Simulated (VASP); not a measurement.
Computed with PBEsol GGA, VASP's PBE PAW potentials (set 64) (plane waves; VASP 6.6.1).

VASP ran on this input.

### POSCAR
```
Gd
1.0
  1.7813651080  -3.0854146702   0.0000000000
  1.7813651080   3.0854146702   0.0000000000
  0.0000000000   0.0000000000   5.6269192390
Gd
2
Cart
  1.7813651080   1.0284736137   1.4067298098
  1.7813651080  -1.0284736137   4.2201894293
```

INCAR:
```
ALGO = Normal
EDIFF = 1E-7
ENCUT = 400
GGA = PS
ICHARG = 11
ISMEAR = 0
LASPH = .True.
LCHARG = .False.
LMAXMIX = 6
LORBIT = 11
LREAL = .False.
LWAVE = .False.
NELM = 100
PREC = Accurate
SIGMA = 0.05
SYSTEM = Gd
```

### KPOINTS
```
k-points along high-symmetry lines
10
Line-mode
Reciprocal
  0.000000   0.000000   0.000000 ! GAMMA
  0.000000   0.500000   0.000000 ! M

  0.000000   0.500000   0.000000 ! M
 -0.333333   0.666667   0.000000 ! K

 -0.333333   0.666667   0.000000 ! K
  0.000000   0.000000   0.000000 ! GAMMA

  0.000000   0.000000   0.000000 ! GAMMA
  0.000000   0.000000   0.500000 ! A

  0.000000   0.000000   0.500000 ! A
  0.000000   0.500000   0.500000 ! L

  0.000000   0.500000   0.500000 ! L
 -0.333333   0.666667   0.500000 ! H

 -0.333333   0.666667   0.500000 ! H
  0.000000   0.000000   0.500000 ! A

  0.000000   0.500000   0.500000 ! L
  0.000000   0.500000   0.000000 ! M

 -0.333333   0.666667   0.500000 ! H
 -0.333333   0.666667   0.000000 ! K
```

POTCAR, in this order: Gd_3 (PBE.64 set). Program: vasp_std. Read from the step before: CHGCAR.

The run wrote:

OSZICAR:
```
       N       E                     dE             d eps       ncg     rms          rms(c)
DAV:   1     0.343678724060E+02    0.34368E+02   -0.78493E+03  2348   0.101E+03
DAV:   2    -0.885874556389E+01   -0.43227E+02   -0.41837E+02  2650   0.212E+02
DAV:   3    -0.103859868856E+02   -0.15272E+01   -0.14445E+01  3102   0.253E+01
DAV:   4    -0.104154435949E+02   -0.29457E-01   -0.28973E-01  2912   0.348E+00
DAV:   5    -0.104162433595E+02   -0.79976E-03   -0.79949E-03  3268   0.431E-01
DAV:   6    -0.104162633403E+02   -0.19981E-04   -0.19981E-04  3149   0.547E-02
DAV:   7    -0.104162639274E+02   -0.58709E-06   -0.58717E-06  3218   0.709E-03
DAV:   8    -0.104162639585E+02   -0.31093E-07   -0.31003E-07  2279   0.112E-03
   1 F= -.10416264E+02 E0= -.10414575E+02  d E =-.337748E-02
```

OUTCAR:
```
 val. band max:        3.4472142229   @ k =  -0.1111   0.5556   0.5000

 cond. band min:       3.4547881757   @ k =   0.0000   0.3333   0.5000



 k-point     1 :       0.0000    0.0000    0.0000
  band No.  band energies     occupation
      1     -18.8097      2.00000
      2     -18.0148      2.00000
      3     -18.0148      2.00000
      4     -17.8722      2.00000
      5     -17.8722      2.00000
      6     -17.8241      2.00000
      7      -1.4125      2.00000
      8       1.2142      2.00000
      9       5.1360      0.00000
     10       5.1360      0.00000
     11       5.1687      0.00000
     12       5.4333      0.00000
     13       5.8670      0.00000

 k-point     2 :       0.0000    0.0556    0.0000
  band No.  band energies     occupation
      1     -18.8006      2.00000
      2     -18.0347      2.00000
      3     -18.0215      2.00000
      4     -17.8935      2.00000
      5     -17.8747      2.00000
      6     -17.8282      2.00000
      7      -1.3313      2.00000
      8       1.2926      2.00000
      9       4.8979      0.00000
     10       5.0351      0.00000
     11       5.2125      0.00000
     12       5.6184      0.00000
     13       5.7791      0.00000

 k-point     3 :       0.0000    0.1111    0.0000
  band No.  band energies     occupation
      1     -18.7740      2.00000
      2     -18.0922      2.00000
      3     -18.0403      2.00000
      4     -17.9537      2.00000
      5     -17.8821      2.00000
      6     -17.8407      2.00000
      7      -1.0945      2.00000
      8       1.5152      2.00000
      9       4.5112      0.00000
     10       4.6739      0.00000
     11       5.4404      0.00000
     12       5.5258      0.00000
     13       5.9109      0.00000

 k-point     4 :       0.0000    0.1667    0.0000
  band No.  band energies     occupation
      1     -18.7313      2.00000
      2     -18.1800      2.00000
      3     -18.0684      2.00000
      4     -18.0432      2.00000
...
```

The 4f electrons are frozen in the core of the lanthanide potential, so 4f levels and their magnetism are missing. The run is not spin-polarised, though real Gd is ferromagnetic at low temperature. Gd is a metal: the valence and conduction band edges printed above are only the nearest sampled levels on either side of the Fermi level, not the edges of a gap. The density is held fixed in this step, so its total energy and stress have no physical meaning.

The compound is Gd in the hcp structure. It was relaxed first, which changed the volume by -6 %.
